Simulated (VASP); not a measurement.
All values below come from optB88-vdW, VASP's PBE PAW potentials (set 64) (plane waves; VASP).

VASP ran on this input.

File POSCAR:
```
Yb
1
    0.0000000000     2.6549223207     2.6549223207
    2.6549223207     0.0000000000     2.6549223207
    2.6549223207     2.6549223207     0.0000000000
Yb
1
Direct
  0.0000000000   0.0000000000   0.0000000000
```

INCAR:
```
PARAM2 = 0.22
EDIFF = 1E-7
NELM = 100   ! most electronic steps
LREAL = .FALSE.
GGA = BO
ENCUT = 520   ! plane-wave cut-off (eV)
SYSTEM = Yb
PREC = Accurate
SIGMA = 0.05   ! width (eV)
AGGAC = 0.0
ISMEAR = 0   ! Gaussian
ALGO = Normal   ! blocked Davidson
LMAXMIX = 6
LWAVE = .FALSE.
PARAM1 = 0.1833333333
LASPH = .TRUE.
ISIF = 2   ! forces and stress, cell fixed
LUSE_VDW = .TRUE.
LCHARG = .FALSE.
```

File KPOINTS:
```
Automatic mesh
0
Gamma
9 9 9
0 0 0
```

POTCAR, in this order: Yb_2 (PBE.64 set). Program: vasp_std.

The run wrote:

OSZICAR:
```
       N       E                     dE             d eps       ncg     rms          rms(c)
DAV:   1     0.499348772176E+01    0.49935E+01   -0.44529E+03   600   0.884E+02
DAV:   2     0.108309994196E+01   -0.39104E+01   -0.38959E+01   688   0.499E+01
DAV:   3     0.106017974333E+01   -0.22920E-01   -0.22920E-01   800   0.448E+00
DAV:   4     0.106013528027E+01   -0.44463E-04   -0.44463E-04   744   0.159E-01
DAV:   5     0.106013511549E+01   -0.16479E-06   -0.16469E-06   776   0.744E-03    0.803E+00
DAV:   6     0.104967430858E+01   -0.10461E-01   -0.14582E-03   640   0.269E-01    0.483E+00
DAV:   7     0.104347305663E+01   -0.62013E-02   -0.39085E-03   624   0.451E-01    0.486E-02
DAV:   8     0.104334796518E+01   -0.12509E-03   -0.13702E-04   616   0.764E-02    0.152E-02
DAV:   9     0.104332625054E+01   -0.21715E-04   -0.36017E-05   584   0.363E-02    0.350E-03
DAV:  10     0.104332631140E+01    0.60861E-07   -0.22328E-06   640   0.115E-02    0.108E-03
DAV:  11     0.104332626867E+01   -0.42735E-07   -0.36873E-08   608   0.196E-03
   1 F= 0.10433263E+01 E0= 0.10433282E+01  d E =-.384785E-05
```

OUTCAR:
```
------------------------ aborting loop because EDIFF is reached ----------------------------------------
  FORCE on cell =-STRESS in cart. coord.  units (eV):
  Direction    XX          YY          ZZ          XY          YZ          ZX
  --------------------------------------------------------------------------------------
  Total        0.0463334      0.0463334      0.0463334      0.0000000     -0.0000000      0.0000000
  in kB        1.9834399      1.9834399      1.9834399      0.0000000     -0.0000000      0.0000000
  external PRESSURE =       1.9834399 kB  Pullay stress =       0.0000000 kB
  volume of cell :       37.43
      direct lattice vectors                 reciprocal lattice vectors
     0.000000000  2.654922321  2.654922321    -0.188329427  0.188329427  0.188329427
     2.654922321  0.000000000  2.654922321     0.188329427 -0.188329427  0.188329427
     2.654922321  2.654922321  0.000000000     0.188329427  0.188329427 -0.188329427
 POSITION                                       TOTAL-FORCE (eV/Angst)
 -----------------------------------------------------------------------------------
      0.00000      0.00000      0.00000         0.000000     -0.000000      0.000000
 -----------------------------------------------------------------------------------
    total drift:                               -0.000000     -0.000000     -0.000000
  FREE ENERGIE OF THE ION-ELECTRON SYSTEM (eV)
  ---------------------------------------------------
  free  energy   TOTEN  =         1.0433262687 eV

  energy  without entropy=        1.0433301165  energy(sigma->0) =        1.04332819
```
(Selected blocks of OUTCAR.)

The 4f electrons are frozen in the core of the lanthanide potential, so the filled 4f bands of divalent Yb are missing.

The crystal is elemental Yb in the fcc structure. It was relaxed first, which changed the volume by -9 %.
